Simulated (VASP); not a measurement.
A run of VASP 6.6.1:

Contents of INCAR:

```
SYSTEM = SiTe2
  PREC = Accurate
  ENCUT = 520
  EDIFF = 1E-6
  ISMEAR = 0
  SIGMA = 0.1
  LREAL = .False.
  LASPH = .True.
  NELM = 100
  ALGO = Fast
  ISIF = 2
  LWAVE = .False.
  LCHARG = .True.
  LDIPOL = .True.
  IDIPOL = 3
  DIPOL = 0.5 0.5 0.500
  GGA = PE
  IVDW = 12
  LELF = .True.
  LVHAR = .True.
  LVACPOTAV = .True.
  NBANDS = 15
```

The input KPOINTS:

```
regular mesh
0
Gamma
  15 15 1
  0 0 0
```

Contents of POSCAR:

```
SiTe2
1.0
    3.7508212625      0.0000000000      0.0000000000
   -1.8754106312      3.2483064983      0.0000000000
    0.0000000000      0.0000000000     32.0000000000
Si Te
1 2
Direct
    0.0000000000      0.0000000000      0.5000000000
    0.3333333333      0.6666666667      0.5507774692
    0.6666666667      0.3333333333      0.4492225308
```

Potentials or basis: VASP PAW PBE potentials, release 64 (Si, Te).

The run is started by

```sh
$ cat potpaw_PBE.64/Si/POTCAR potpaw_PBE.64/Te/POTCAR > POTCAR
$ mpirun -np 1 vasp_std > vasp.out
```

Hardware: 1 thread of Intel(R) Xeon(R) Platinum 8559C (Emerald Rapids), on a shared host.

Question: Estimate the wall time of this run.

Answer: Run time: 4.5 min on 1 thread of Intel(R) Xeon(R) Platinum 8559C (Emerald Rapids), with other jobs on the host, peak memory 0.54 GiB. Counts: scf iterations 19, k points 27.
